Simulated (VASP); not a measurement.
These are PBE GGA with D3 dispersion (Becke-Johnson damping), VASP's PBE PAW potentials (set 64) (plane waves; VASP 6.6.1) values and carry that method's errors.

The input files of a VASP run:

File POSCAR:
```
MoS2 on Ag
1.0
  8.3605740000   0.0000000000   0.0000000000
 -4.1802870000   7.2404690000   0.0000000000
  0.0000000000   0.0000000000  28.1574880000
Ag Mo S
36 7 14
Cart
  0.0000000000   0.0000000000   7.4817761470
  1.3906966890   0.8021497312   9.9254958685
 -0.0038193305   1.6096441529  12.3206903436
  0.0000000000   0.0000000000  14.6937011389
 -1.3938010717   2.4158350954   7.5107843713
  0.0026414435   3.2168331548   9.9469333833
 -1.3921251746   4.0261391990  12.3492640443
  6.9471405895   2.4301197204  14.7317346349
  5.5749900029   4.8247261105   7.5118677391
 -1.3957483075   5.6297648656   9.9469333833
 -2.7843845160   6.4389545606  12.3206903436
 -2.7947412368   4.8526267857  14.7307452202
 -1.3912117631   7.2396185092   7.5107843713
  4.1800439539   0.8027539332   9.9484984694
  2.7797004045   1.6075656206  12.3232470660
  2.8112622552   0.0090092996  14.7317346349
  1.3947433465   2.4157195977   7.5118677391
  2.7854787282   3.2190680175   9.9484984694
  1.3896063527   4.0217909542  12.3492640443
  1.3751592721   2.3938388569  14.7307452202
 -0.0000041803   4.8269817468   7.5143280643
  1.3931068640   5.6343399797   9.9469333833
  0.0025062798   6.4330150880  12.3492640443
 -0.0000041803   4.8269817468  14.7576242710
  5.5711276493   0.0000232926   7.5118677391
  6.9705435651   0.8033037172   9.9254958685
  5.5785310405   1.6035081979  12.3232470660
  1.4195819660   7.2344723567  14.7307452202
  4.1802911803   2.4134872532   7.5159516786
  5.5753508587   3.2186398089   9.9484984694
  4.1826295538   4.0293951822  12.3232470660
  4.1802911803   2.4134872532  14.6889020893
  2.7850128348   4.8254843954   7.5107843713
  4.1796207459   5.6350155516   9.9254958685
  2.7882038465   6.4323392865  12.3206903436
  2.7824581553   4.8013399799  14.7317346349
  1.7886488346   0.3411842015  18.9301940144
  1.1982411782   3.4498582775  18.9333174148
  0.5935013075   6.5532470935  18.9333174148
  4.1802911803   2.4134872532  18.9151943094
  3.5814367879   5.5208616715  18.9301940144
  7.1707753775   1.3784231270  18.9301940144
 -1.7917424857   4.4778326291  18.9333174148
  0.5992299460   1.7244503160  20.4979531695
  0.6077660465   1.7257184863  17.3532847937
 -0.0000041803   4.8269817468  20.4997953337
 -0.0000041803   4.8269817468  17.3676655605
  3.5803589912   0.6975707132  20.4913105984
  3.5726961878   0.6760282595  17.3497153703
  2.9942215025   3.7910020054  20.4913105984
  2.9793965908   3.8084094143  17.3497153703
  2.3872541479   6.8971921640  20.4979531695
  2.3818878299   6.9039505582  17.3532847937
  5.9662805063   2.7518962813  20.4913105984
  5.9887682214   2.7560313262  17.3497153703
 -2.9864840940   5.8592955200  20.4979531695
 -2.9896538764   5.8512689555  17.3532847937
```

### KPOINTS
```
Automatic
0
Gamma
 4 4 1
```

INCAR:
```
ALGO  =  Normal
DIPOL  =  0.5 0.5 0.5
EDIFF  =  1E-6
ENCUT  =  350
GGA  =  PE
IDIPOL  =  3
ISMEAR  =  1
IVDW  =  12
LASPH  =  .TRUE.
LCHARG  =  .FALSE.
LDIPOL  =  .TRUE.
LMAXMIX  =  4
LORBIT  =  11
LREAL  =  Auto
LVHAR  =  .TRUE.
LWAVE  =  .FALSE.
NELM  =  100
NELMIN  =  4
PREC  =  Normal
SIGMA  =  0.1
SYMPREC  =  1E-4
SYSTEM  =  MoS2 on Ag
```

POTCAR, in this order: Ag Mo S (PBE.64 set). Program: vasp_std. Read from the step before: WAVECAR.

The resulting files:

File OUTCAR:
```
 ion  position               nearest neighbor table
   1  0.000  0.000  0.266-   5 2.79  33 2.79  13 2.79   9 2.79  17 2.79  25 2.79  34 2.92  26 2.92
                             2 2.92
   2  0.222  0.111  0.352-  34 2.78  26 2.78   6 2.79  10 2.79  14 2.79  18 2.79  11 2.88  15 2.89
                             3 2.89  17 2.90  13 2.90   1 2.92
   3  0.111  0.222  0.438-  27 2.78  15 2.78  19 2.79   7 2.79  35 2.79  11 2.79   6 2.87   4 2.87
                            26 2.88  20 2.89   2 2.89   8 2.91
   4  0.000  0.000  0.522-  20 2.76  12 2.76  28 2.76  36 2.81   8 2.81  16 2.81   3 2.87  35 2.87
                            11 2.87
   5  0.000  0.334  0.267-   9 2.78  21 2.79  29 2.79  17 2.79   1 2.79  25 2.79  26 2.90  30 2.92
                             6 2.92
   6  0.222  0.444  0.353-  18 2.78   2 2.79  26 2.79  30 2.79  22 2.79  10 2.79   3 2.87  19 2.89
                             7 2.89  17 2.92  21 2.92   5 2.92
   7  0.112  0.556  0.439-  23 2.78  19 2.78  11 2.79  31 2.79   3 2.79  27 2.79   8 2.87  12 2.88
                            10 2.89  30 2.89   6 2.89  24 2.89
   8  0.999  0.336  0.523-  32 2.77  24 2.78  28 2.78  12 2.79  20 2.79  55 2.81   4 2.81   7 2.87
                            27 2.89   3 2.91
   9  1.000  0.666  0.267-   5 2.78  29 2.79  21 2.79  13 2.79   1 2.79  33 2.79  34 2.90  10 2.92
                            30 2.92
  10  0.222  0.778  0.353-  30 2.78  34 2.79   2 2.79  14 2.79   6 2.79  22 2.79  11 2.87   7 2.89
                            23 2.89   9 2.92  21 2.92  13 2.92
  11  0.112  0.889  0.438-  15 2.78  31 2.78   7 2.79  23 2.79   3 2.79  35 2.79  10 2.87   4 2.87
                             2 2.88  12 2.89  34 2.89  16 2.91
  12  0.001  0.670  0.523-   4 2.76  36 2.78   8 2.79  16 2.79  24 2.79  32 2.81  57 2.81   7 2.88
                            11 2.89  31 2.90
  13  0.334  1.000  0.267-  25 2.78  21 2.79  29 2.79   9 2.79   1 2.79  17 2.79   2 2.90  14 2.92
                            10 2.92
  14  0.555  0.111  0.353-  22 2.78  10 2.79   2 2.79  18 2.79  30 2.79  26 2.79  27 2.87  15 2.87
                            23 2.89  29 2.92  25 2.92  13 2.92
  15  0.443  0.222  0.438-  11 2.78   3 2.78  19 2.79  23 2.79  31 2.80  27 2.80  32 2.86  18 2.87
                            14 2.87   2 2.89  16 2.89  20 2.90
  16  0.337  0.001  0.523-  32 2.77  24 2.78  20 2.78  28 2.79  12 2.79  49 2.81   4 2.81  23 2.87
                            15 2.89  11 2.91
  17  0.334  0.334  0.267-  33 2.78  29 2.79  21 2.79   5 2.79   1 2.79  13 2.79   2 2.90   6 2.92
                            18 2.92
  18  0.555  0.445  0.353-   6 2.78  22 2.79  34 2.79  14 2.79  30 2.79   2 2.79  15 2.87  31 2.87
                            19 2.89  29 2.92  17 2.92  33 2.92
  19  0.444  0.555  0.439-  23 2.78   7 2.78   3 2.79  15 2.79  35 2.79  31 2.79  36 2.87  20 2.88
                             6 2.89  18 2.89  22 2.89  24 2.89
  20  0.330  0.331  0.523-   4 2.76  16 2.78  36 2.79   8 2.79  24 2.79  32 2.81  45 2.81  19 2.88
                             3 2.89  15 2.90
  21  0.333  0.667  0.267-  13 2.79   5 2.79  33 2.79   9 2.79  25 2.79  17 2.79  10 2.92   6 2.92
                            22 2.92
  22  0.556  0.778  0.353-  14 2.78  26 2.79  34 2.79  18 2.79   6 2.79  10 2.79  35 2.87  23 2.89
                            19 2.89  25 2.92  21 2.92  33 2.92
  23  0.445  0.888  0.439-  19 2.78   7 2.78  35 2.79  27 2.79  11 2.79  15 2.79  16 2.87  28 2.88
                            22 2.89  14 2.89  10 2.89  24 2.89
  24  0.333  0.667  0.524-  47 2.61  16 2.78   8 2.78  36 2.78  12 2.79  28 2.79  20 2.79  23 2.89
                            19 2.89   7 2.89
  25  0.666  0.000  0.267-  13 2.78  29 2.79  21 2.79  33 2.79   1 2.79   5 2.79  26 2.90  22 2.92
                            14 2.92
  26  0.889  0.111  0.352-  34 2.78   2 2.78  22 2.79   6 2.79  30 2.79  14 2.79   3 2.88  27 2.89
                            35 2.89  25 2.90   5 2.90   1 2.92
  27  0.778  0.221  0.438-   3 2.78  35 2.78  23 2.79   7 2.79  31 2.80  15 2.80  32 2.86  14 2.87
                            30 2.87  26 2.89   8 2.89  28 2.90
  28  0.669  0.999  0.523-   4 2.76   8 2.78  16 2.79  36 2.79  24 2.79  32 2.81  53 2.81  23 2.88
                            35 2.89  27 2.90
  29  0.667  0.333  0.267-  25 2.79   9 2.79  17 2.79   5 2.79  13 2.79  33 2.79  14 2.92  18 2.92
                            30 2.92
  30  0.889  0.445  0.353-  10 2.78   6 2.79  26 2.79  14 2.79  18 2.79  34 2.79  31 2.87  27 2.87
                             7 2.89  29 2.92   9 2.92   5 2.92
  31  0.779  0.557  0.438-  35 2.78  11 2.78   7 2.79  19 2.79  27 2.80  15 2.80  32 2.86  30 2.87
                            18 2.87  34 2.89  36 2.89  12 2.90
  32  0.667  0.333  0.522-   8 2.77  16 2.77  36 2.77  28 2.81  12 2.81  20 2.81  27 2.86  31 2.86
                            15 2.86
  33  0.666  0.666  0.267-  17 2.78  21 2.79  29 2.79  25 2.79   1 2.79   9 2.79  34 2.90  18 2.92
                            22 2.92
  34  0.889  0.778  0.352-  26 2.78   2 2.78  10 2.79  22 2.79  18 2.79  30 2.79  35 2.88  31 2.89
                            11 2.89   9 2.90  33 2.90   1 2.92
  35  0.778  0.888  0.438-  31 2.78  27 2.78  23 2.79  19 2.79   3 2.79  11 2.79  22 2.87   4 2.87
                            34 2.88  28 2.89  26 2.89  36 2.91
  36  0.664  0.663  0.523-  32 2.77  24 2.78  12 2.78  20 2.79  28 2.79  51 2.81   4 2.81  19 2.87
                            31 2.89  35 2.91
  37  0.237  0.047  0.672-  48 2.40  56 2.40  44 2.41  49 2.41  45 2.41  57 2.42  41 3.15  42 3.15
                            39 3.16  43 3.16  38 3.16  40 3.16
...
```

### OSZICAR
```
       N       E                     dE             d eps       ncg     rms          rms(c)
DAV:   1    -0.242577022853E+03   -0.24258E+03   -0.13096E-02  3655   0.842E-01    0.426E-01
DAV:   2    -0.242978950710E+03   -0.40193E+00   -0.12968E+00  3717   0.564E+00    0.311E+00
DAV:   3    -0.242568283814E+03    0.41067E+00   -0.16536E+00  3678   0.439E+00    0.265E-01
DAV:   4    -0.242566884591E+03    0.13992E-02   -0.86230E-03  2774   0.455E-01    0.103E-01
DAV:   5    -0.242566482177E+03    0.40241E-03   -0.12312E-03  2751   0.113E-01    0.651E-02
DAV:   6    -0.242566404095E+03    0.78082E-04   -0.33127E-04  2687   0.451E-02    0.444E-02
DAV:   7    -0.242566353018E+03    0.51077E-04   -0.34658E-05  2934   0.253E-02    0.281E-02
DAV:   8    -0.242566343480E+03    0.95378E-05   -0.23796E-05  2727   0.118E-02    0.238E-02
DAV:   9    -0.242566336548E+03    0.69314E-05   -0.23896E-06  1870   0.748E-03    0.202E-02
DAV:  10    -0.242566326253E+03    0.10296E-04   -0.79737E-06  2167   0.229E-02    0.102E-02
DAV:  11    -0.242566326061E+03    0.19214E-06   -0.83240E-06  2615   0.131E-02
   1 F= -.27008587E+03 E0= -.27008893E+03  d E =0.917755E-02
```

**OUTCAR**
```
------------------------ aborting loop because EDIFF is reached ----------------------------------------
 Edisp (eV)  -27.51954
  FORCE on cell =-STRESS in cart. coord.  units (eV):
  Direction    XX          YY          ZZ          XY          YZ          ZX
  --------------------------------------------------------------------------------------
  Total      22.64481    22.64481    -4.56502     0.00000     0.00000     0.00000
  in kB      21.28544    21.28544    -4.29098     0.00000     0.00000     0.00000
  external pressure =       12.76 kB  Pullay stress =        0.00 kB
  volume of cell :     1704.50
      direct lattice vectors                 reciprocal lattice vectors
     8.360574000  0.000000000  0.000000000     0.119609012  0.069056300  0.000000000
    -4.180287000  7.240469000  0.000000000     0.000000000  0.138112600  0.000000000
     0.000000000  0.000000000 28.157488000     0.000000000  0.000000000  0.035514532
 POSITION                                       TOTAL-FORCE (eV/Angst)
 -----------------------------------------------------------------------------------
      0.00000      0.00000      7.48178        -0.000000     -0.000000      0.020883
      1.39070      0.80215      9.92550         0.007915      0.003717      0.009230
     -0.00382      1.60964     12.32069        -0.003533     -0.000770     -0.008126
      0.00000      0.00000     14.69370        -0.000000     -0.000000     -0.007190
     -1.39380      2.41584      7.51078         0.004481     -0.004409     -0.000800
      0.00264      3.21683      9.94693         0.000290      0.005439      0.004484
     -1.39213      4.02614     12.34926        -0.007600     -0.009876      0.001235
      6.94714      2.43012     14.73173         0.001425     -0.003577     -0.002287
      5.57499      4.82473      7.51187        -0.005419      0.007356     -0.003096
     -1.39575      5.62976      9.94693         0.004565     -0.002971      0.004484
     -2.78438      6.43895     12.32069         0.001099      0.003445     -0.008126
     -2.79474      4.85263     14.73075        -0.000012     -0.001664     -0.004425
     -1.39121      7.23962      7.51078        -0.006059     -0.001676     -0.000800
      4.18004      0.80275      9.94850        -0.006577      0.002403      0.005435
      2.77970      1.60757     12.32325         0.000964     -0.003311     -0.001313
      2.81126      0.00901     14.73173        -0.003810      0.000554     -0.002287
      1.39474      2.41572      7.51187        -0.003661     -0.008371     -0.003096
      2.78548      3.21907      9.94850         0.005369      0.004495      0.005435
      1.38961      4.02179     12.34926         0.012353     -0.001643      0.001235
      1.37516      2.39384     14.73075         0.001447      0.000822     -0.004425
     -0.00000      4.82698      7.51433        -0.000000     -0.000000     -0.005851
      1.39311      5.63434      9.94693        -0.004855     -0.002468      0.004484
      0.00251      6.43302     12.34926        -0.004753      0.011520      0.001235
     -0.00000      4.82698     14.75762         0.000000      0.000000     -0.008139
      5.57113      0.00002      7.51187         0.009080      0.001015     -0.003096
      6.97054      0.80330      9.92550        -0.007176      0.004996      0.009230
      5.57853      1.60351     12.32325         0.002385      0.002491     -0.001313
      1.41958      7.23447     14.73075        -0.001436      0.000842     -0.004425
      4.18029      2.41349      7.51595        -0.000000     -0.000000     -0.010118
      5.57535      3.21864      9.94850         0.001208     -0.006897      0.005435
      4.18263      4.02940     12.32325        -0.003350      0.000820     -0.001313
      4.18029      2.41349     14.68890        -0.000000     -0.000000      0.003945
      2.78501      4.82548      7.51078         0.001578      0.006086     -0.000800
      4.17962      5.63502      9.92550        -0.000738     -0.008713      0.009230
      2.78820      6.43234     12.32069         0.002434     -0.002675     -0.008126
      2.78246      4.80134     14.73173         0.002385      0.003022     -0.002287
      1.78865      0.34118     18.93019         0.006246      0.013825      0.007789
      1.19824      3.44986     18.93332        -0.001532     -0.006260      0.008626
      0.59350      6.55325     18.93332         0.006187      0.001803      0.008626
      4.18029      2.41349     18.91519         0.000000     -0.000000      0.026951
      3.58144      5.52086     18.93019         0.008850     -0.012322      0.007789
      7.17078      1.37842     18.93019        -0.015096     -0.001504      0.007789
     -1.79174      4.47783     18.93332        -0.004655      0.004457      0.008626
      0.59923      1.72445     20.49795         0.002286     -0.002895     -0.008027
      0.60777      1.72572     17.35328         0.001243      0.000681     -0.000193
     -0.00000      4.82698     20.49980         0.000000     -0.000000     -0.006964
     -0.00000      4.82698     17.36767        -0.000000      0.000000     -0.003475
      3.58036      0.69757     20.49131        -0.000084     -0.001973     -0.007912
      3.57270      0.67603     17.34972        -0.000621     -0.008359     -0.003971
      2.99422      3.79100     20.49131        -0.001667      0.001060     -0.007912
      2.97940      3.80841     17.34972        -0.006929      0.004717     -0.003971
      2.38725      6.89719     20.49795         0.001364      0.003428     -0.008027
      2.38189      6.90395     17.35328        -0.001211      0.000736     -0.000193
      5.96628      2.75190     20.49131         0.001751      0.000914     -0.007912
      5.98877      2.75603     17.34972         0.007549      0.003642     -0.003971
     -2.98648      5.85930     20.49795        -0.003651     -0.000532     -0.008027
     -2.98965      5.85127     17.35328        -0.000032     -0.001417     -0.000193
 -----------------------------------------------------------------------------------
    total drift:                                0.004548     -0.002417     -0.089122
  FREE ENERGIE OF THE ION-ELECTRON SYSTEM (eV)
  ---------------------------------------------------
  free  energy   TOTEN  =      -270.0858707192 eV

  energy  without entropy=     -270.0950482647  energy(sigma->0) =     -270.08892990

 total charge

# of ion       s       p       d       tot
------------------------------------------
    1        0.444   0.255   9.171   9.870
    2        0.437   0.330   9.168   9.935
    3        0.438   0.338   9.168   9.945
    4        0.447   0.274   9.183   9.904
    5        0.445   0.257   9.171   9.874
    6        0.438   0.328   9.167   9.934
    7        0.438   0.337   9.168   9.943
    8        0.442   0.287   9.175   9.904
    9        0.445   0.258   9.171   9.874
   10        0.438   0.328   9.167   9.934
   11        0.438   0.338   9.168   9.945
   12        0.442   0.286   9.175   9.904
   13        0.445   0.257   9.171   9.874
   14        0.437   0.329   9.168   9.933
   15        0.440   0.336   9.168   9.944
   16        0.442   0.287   9.175   9.904
   17        0.445   0.258   9.171   9.874
   18        0.437   0.329   9.168   9.933
   19        0.438   0.337   9.168   9.943
   20        0.442   0.286   9.175   9.904
   21        0.446   0.257   9.172   9.875
   22        0.438   0.328   9.167   9.934
   23        0.438   0.337   9.168   9.943
   24        0.445   0.316   9.158   9.918
   25        0.445   0.258   9.171   9.874
   26        0.437   0.330   9.168   9.935
...
```
(Selected blocks of OUTCAR.)

The cell is a stack of two materials on one in-plane lattice: a MoS2 monolayer on four close-packed layers of silver. The silver is compressed in the plane to fit the MoS2 (neighbours about 2.79 Å apart within a layer, 2.86 to 2.92 Å between layers), so the energy and the in-plane stress are those of a strained slab, not of relaxed silver.
